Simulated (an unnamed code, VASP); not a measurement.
## TaO2 in two plane-wave programs

Wanted: the spread between two codes on one cell, functional and k mesh. The cell is taken from a series of runs on this material, whose earlier steps may have relaxed, scaled, displaced or heated it; both programs get it as it stands.

Program: the unnamed code. Level of theory: plane waves, with VASP 6.6.1 beside it; PBE. Results are calculated unless marked as measured.

## Step 1: Starting point

The cell holds 3 atoms: 1 Ta and 2 O. Cell: a = 2.976 Å, b = 2.976 Å, c = 28.700 Å, α = 90.0°, β = 90.0°, γ = 120.0°. Vacuum lies along c.

## Step 2: unnamed code: zone-centre phonons, PBE

The unnamed code runs on its default PAW (the set named soft_2) files.

Second derivatives magnify differences that forces hide, and they need a tight electronic threshold.

The input, input.yaml:

```yaml
crystal:
  lattice:
    - [2.9759263965, 0.0, 0.0]
    - [-1.4879631983, 2.5772278592, 0.0]
    - [0.0, 0.0, 28.7]
  atoms:
    - { symbol: Ta, position: [0.3333333333, 0.6666666667, 0.3484320557], spin: 1.0 }
    - { symbol: O, position: [0.6666666667, 0.3333333333, 0.3895865117] }
    - { symbol: O, position: [0.6666666667, 0.3333333333, 0.3072775997] }
  periodic: [true, true, false]
kpoints:
  mp_grid: { grid: [18, 18, 1] }
hamiltonian:
  xc: pbe
scf:
  occupations: { method: gaussian, width: 0.05 }
output:
  eigenvalues: true
  populations: true
magnetization:
  spin_polarized: true
phonons:
  method: dfpt
```

On the command line:

```console
$ dft run input.yaml --threads 8 --pin off --max-ram 14336MiB --backend cpu --events-out ev --progress --plain --runs-dir out
```

Numbers of over 12 decimals in the logs are rounded to 6 here.

Output:

```text
Warning: crystal.symmetry: narrowed to the stabiliser of the run's FFT grids — unitary ops 12 → 6. A phonons.method: dfpt run fills in the rows of the dynamical matrix that it does not solve by its symmetry operations, which is exact only for operations that map its FFT grids onto themselves: filled in by any other, the frequencies could depend on the order in which like atoms are typed, or, by more than the grids' own error, on where the crystal sits among the grids' points. Excluded: 6 operations. The run can therefore solve more perturbations, solve them on more k-points, or both, and cost more. [rest of the remark cut]
Engine: dft, aarch64-unknown-linux-gnu
Pseudopotentials: kind: paw
Pseudopotential: Ta, paw, valence charge 13, recommended cutoff 420 eV (normal), Ta.paw
Pseudopotential: O, paw, valence charge 6, recommended cutoff 420 eV (normal), O.paw
Functional definition: PBE
  parameter kappa = 0.804
  parameter beta = 0.066725
  exchange = pbe_x(kappa = kappa, mu = beta*pi^2/3)
  correlation = pbe_c(beta = beta)
Crystal: 3 atoms, lattice volume = 220.119 Å³
Basis set: ecut = 420 eV, 4187 PW (Γ), exchange–correlation on 40×40×384 points (8 copies of the dense FFT grid, shifted against one another)
Bands: 17, of which v1, the nominal top of the filled ones, is band 13 counted from 1 (12 counted from 0)
Symmetry: 12 space group operations
Space group: P-6m2 (ITA 187), of the structure as read, at distance tolerance 6.0e-5 Å
Magnetic group: BNS 187.209 (UNI 1439), of the structure as read, at distance tolerance 6.0e-5 Å
k-points: 37 of 324 (time reversal used)
Non-local potential: Ta, projectors of the file, l = 0: 3, l = 1: 2, l = 2: 2, l = 3: 1
Non-local potential: O, projectors of the file, l = 0: 2, l = 1: 2, l = 2: 1
PAW form: soft (Blöchl's): semilocal exchange-correlation on the pseudo side does not see the compensation charge
PAW one-centre angular grid: Ta, 590 points (default); XC on 64 Gauss nodes
PAW one-centre angular grid: O, 110 points (default); XC on 64 Gauss nodes
Initial density: superposition of atomic densities (neutral atoms: chi_scale 0, normalization atom)
Starting moments: Σ|m| = 1 μB on 1 of 3 sites
Initial wavefunctions: pseudopotential atomic-orbital guess
Functional: x = pbe(κ = 0.804, μ = 0.219515), c = pbe(β = 0.066725)
SCF 1 converged in 12 iterations: F = -11069.097586 eV  dr2 = 3.78e-10
  greatest PAW one-centre occupation: 0.999 electrons in one spin orbital (limit 2), on the Ta atom at site 0 (counted from 0), in its partial waves of l = 0
a single point of the input's cell can leave the moments in the input for a lower state (scf.lower_state_search): this run first made a single point of its cell. This run's own SCFs start from the density of the state that the single point found, with the moments in the input. The single point stayed on the moments in the input.
k-points: 91 of 324 (irreducible under 2 space group operations, time reversal used)
Initial density: read from a saved state, or passed on in memory by an earlier SCF of this step, an earlier step, the calling program or the single point that the run made first
Stability of the state it starts from, as read at its close in the collinear treatment: not read negative (Ritz values of 1 − χ₀K, real part plus size of imaginary part, from 0.35 to 0.40, by its mixing steps under the symmetry group of the SCF that read it); its run was given moments
Starting moments: Σ|m| = 1 μB on 1 of 3 sites; this step starts from the density that it was given
iter 1 solved again at ethr=2.00e-7 eV; its pass at ethr=3.10e-3 eV (dr2=5.01e-5 eV) is discarded
SCF iter   1: F=—  HF=-11069.097494 eV  |F-HF|=—  |Δ(HF+E_count)|=         —  Δρ=6.18e-7 (↑6.18e-7 ↓6.02e-7)  dr2=2.86e-9  dr2_m=9.82e-11  M=0.600 μB ∫|m|=0.603 μB  β_m=0.65  ethr=2.00e-7  ⟨swp⟩=7.4  Hψ=45770  notcnv=0
eigensolver tolerance schedule: the retry pair's looser diagonalisation over-reported the residual by 17528.73 of it (diagonalisation noise at an unbounded share of the residual, at the tolerance the schedule requests for it); recorded, not acted on — ethr = c·dr2/N_el stays at c = 1.0e-1
preconditioner: auto → LDOS  [metal: Δε(μ)=0.022 eV  Ē_g=12.022 eV  σ=0.050 eV  W_gap=0.25  n_scr=14 (ndim 8)  ℏωp=10.3 eV  f_vac=0.812  D(μ)=2.24/eV (n_scr^D=12)]
spin=Collinear: LDOS preconditioning applied to the charge; magnetization (m = ρ↑ − ρ↓) channel mixes plain (no charge-response kernel on spin).
SCF iter   2: F=—  HF=-11069.097586 eV  |F-HF|=—  |Δ(HF+E_count)|=   9.27e-5  Δρ=4.37e-7 (↑3.89e-7 ↓4.37e-7)  dr2=1.09e-9  dr2_m=2.40e-11  M=0.600 μB ∫|m|=0.603 μB  β_m=0.36  ethr=1.14e-11  ⟨swp⟩=7.0  Hψ=13311  notcnv=0
SCF iter   3: F=—  HF=-11069.097586 eV  |F-HF|=—  |Δ(HF+E_count)|=   2.98e-9  Δρ=2.87e-7 (↑2.35e-7 ↓2.87e-7)  dr2=2.41e-10  dr2_m=2.62e-11  M=0.600 μB ∫|m|=0.603 μB  β_m=0.68  ethr=4.37e-12  ⟨swp⟩=3.0  Hψ=5115  notcnv=0
SCF iter   4: F=—  HF=-11069.097586 eV  |F-HF|=—  |Δ(HF+E_count)|=   2.14e-8  Δρ=1.67e-7 (↑1.67e-7 ↓1.60e-7)  dr2=1.73e-10  dr2_m=1.07e-11  M=0.600 μB ∫|m|=0.603 μB  β_m=0.75  ethr=1.00e-12  ⟨swp⟩=4.0  Hψ=8182  notcnv=0
SCF iter   5: F=—  HF=-11069.097586 eV  |F-HF|=—  |Δ(HF+E_count)|=   3.15e-9  Δρ=1.21e-7 (↑1.21e-7 ↓1.13e-7)  dr2=1.34e-10  dr2_m=2.57e-12  M=0.600 μB ∫|m|=0.603 μB  β_m=0.87  ethr=1.00e-12  ⟨swp⟩=2.1  Hψ=3868  notcnv=0
SCF iter   6: F=—  HF=-11069.097586 eV  |F-HF|=—  |Δ(HF+E_count)|=  2.02e-10  Δρ=7.53e-8 (↑7.53e-8 ↓6.80e-8)  dr2=5.04e-11  dr2_m=5.35e-13  M=0.600 μB ∫|m|=0.603 μB  β_m=0.81  ethr=1.00e-12  ⟨swp⟩=2.6  Hψ=4585  notcnv=0
SCF iter   7: F=—  HF=-11069.097586 eV  |F-HF|=—  |Δ(HF+E_count)|=  3.64e-12  Δρ=4.18e-8 (↑4.18e-8 ↓3.67e-8)  dr2=1.42e-11  dr2_m=8.64e-14  M=0.600 μB ∫|m|=0.603 μB  β_m=0.90  ethr=1.00e-12  ⟨swp⟩=1.7  Hψ=3747  notcnv=0
SCF iter   8: F=-11069.097586 eV  HF=-11069.097586 eV  |F-HF|=1.09e-11  |Δ(HF+E_count)|=  7.28e-12  Δρ=1.22e-8 (↑1.22e-8 ↓9.03e-9)  dr2=8.72e-13  dr2_m=2.39e-14  M=0.600 μB ∫|m|=0.603 μB  ethr=1.00e-12  ⟨swp⟩=12.5  Hψ=21902  notcnv=0
SCF 2 converged in 8 iterations: F = -11069.097586 eV  dr2 = 8.72e-13
DFPT response loops at Γ: preconditioner auto → none (partly filled bands, converged f_vac=0.812); β = 0.30; Broyden in place of MSR1
SCF converged after 8 iterations
Magnetization: 0.6004 μB (12.8002 up, 12.1998 down)
Absolute magnetization: 0.6029 μB (∫|ρ↑−ρ↓|, with the PAW one-centre terms)
Spin contamination: 0.0014 ħ² per cell (⟨S²⟩ above its minimum at these occupations)
Per-site moments (μB) at R_I (Å): [(0.192138, 0.860052), (0.035779, 0.860052), (0.035779, 0.860052)]
Free energy (F): -11069.097586 eV
Harris-Foulkes:  -11069.097586 eV  (|F-HF|=1.09e-11)
Internal energy: -11069.094783 eV  (E = F + TS)
E sigma→0 (E₀):  -11069.096185 eV
Entropy (-TS):   -0.002803 eV (-0.934 meV/atom)
Fermi energy:    -6.693183 eV
--- Per-component energies (eV) ---
  E_band       = -645.784357
  E_kinetic    = 715.220429
  E_local      = -46150.390410  (includes V_loc(G=0)·N_el)
  E_nonlocal   = 110.017794
  E_hartree    = 22627.677692
  E_xc         = -365.650498
  E_vxc        = -391.797187  (∫ρ·V_xc dr)
  E_paw        = -8712.518694  (= ΣΔE_a)
  E_vpaw       = -184.195621  (= ΣTr[D̂ρ^β])
  E_aug_tail   = 0.005160  (compensation charges beyond the density's cutoff)
  E_ewald      = 20706.543745
  E_smearing   = -0.002803  (= −TS)
  E_closure    = -0.000000  (closes the sum)
  Σ components = -11069.097586   (vs F -11069.097586, Δ=0.00e0)
--- Band table (eV; the first three rows and the last of 182) ---
  k-point 0 ↑: bands = [... 9 lower, -10.4681, -10.4681, -9.0845, -5.2992, -3.6120, -3.1740, -3.1740, -2.3839]
  k-point 1 ↑: bands = [... 9 lower, -10.5403, -10.5181, -9.0404, -5.3465, -3.5586, -3.1602, -3.0359, -2.4809]
  k-point 2 ↑: bands = [... 9 lower, -10.7211, -10.6573, -8.9505, -5.5994, -3.1493, -3.1143, -2.7975, -2.6674]
  k-point 90 ↓: bands = [... 9 lower, -10.5836, -10.5351, -8.9439, -6.8159, -2.9384, -1.5924, -0.9079, -0.0604]
--- Phonons (Γ-DFPT): 6 representative perturbations + reference, on 91 of 324 k-points (Σ response iterations 21) ---
  ASR residual: 3.316e-5 → 0.000e0 eV/Å²; symmetrization residual: 9.760e-6 eV/Å²
  The last average, over the group as it would stand without the narrowing to the FFT grids, took up to 1.420e-6 eV/Å² of the zone centre's force constants
  ASR residual per site (eV/Å²): 1.34e-5 6.33e-6 3.32e-5
  Γ frequencies (cm⁻¹): 0.00 0.00 0.00 182.50 182.50 333.23 333.23 610.45 663.40
  non-analytic LO–TO correction: not included (Born effective charges unavailable; polar crystals: no LO–TO splitting at Γ)
--- Löwdin populations: 3 sites ---
  site symbol       q [e]    m [muB]
     0     Ta     11.6601     0.5020
     1      O      6.5965     0.0389
     2      O      6.5965     0.0389
  spilling = 0.005874 (of n_electrons = 25.000000)
```

It took 60 s on 8 threads of Arm Neoverse V2, shared host; peak memory 1.8 GiB.

[end of part 1 of 2]

[Lines on the potential files, build, host, timing and source positions are cut from VASP's logs without a mark.]

[Logs are printed without paths, hosts, clocks, repeated set-up lines and the standing remarks that a program may print on its own settings, such as how far it seeks lower states.]

[Hosts, paths, dates, database ids (printed as entryN), source tags and the programs' standing remarks are cut or masked in the printed files.]

[VASP runs that did not converge can be left out without a line of their own.]
